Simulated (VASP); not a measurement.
BeS (space group F-43m): computed properties

The numbers are results of PBE GGA with D3 dispersion (Becke-Johnson damping), VASP's PBE PAW potentials (set 64) (plane waves; VASP), not measurements.

For BeS, the space group is F-43m (216) and the cell comes out as a = b = c = 4.816 Å, α = β = γ = 90.00°. The volume per atom is 13.96 Å³/atom. The band gap (over mesh and band path) is 3.06 eV and the smallest direct gap (over mesh and band path) comes out as 5.65 eV. The Hill bulk modulus is 100 GPa and the Hill shear modulus is 69.9 GPa. The Poisson's ratio is 0.217 and the band-edge character is indirect, Γ to X. The density comes out as 2.44 g/cm³, the mean ε∞ (independent particles) is 5.80 and the optical Γ-point spectrum, without LO–TO splitting, is 587 (×3) cm⁻¹. The C11 comes out as 166 GPa and the C12 is 67.1 GPa. The C44 is 88.2 GPa.

Space group F-43m (No. 216); a = b = c = 4.816 Å, α = β = γ = 90.00°

```json
[
 {"atom": "Be", "site": "4a", "symmetry": "-43m", "x": "0.0000", "y": "0.0000", "z": "0.0000"},
 {"atom": "S", "site": "4d", "symmetry": "-43m", "x": "0.7500", "y": "0.7500", "z": "0.7500"}
]
```
(The calculation used a cell of 2 atoms; values per cell refer to that cell.)

The structure comes from a measured BeS entry (F-43m) of the Crystallography Open Database, whose conditions weren't checked. It was relaxed first. Symmetry was kept, so distortions that lower it aren't found.
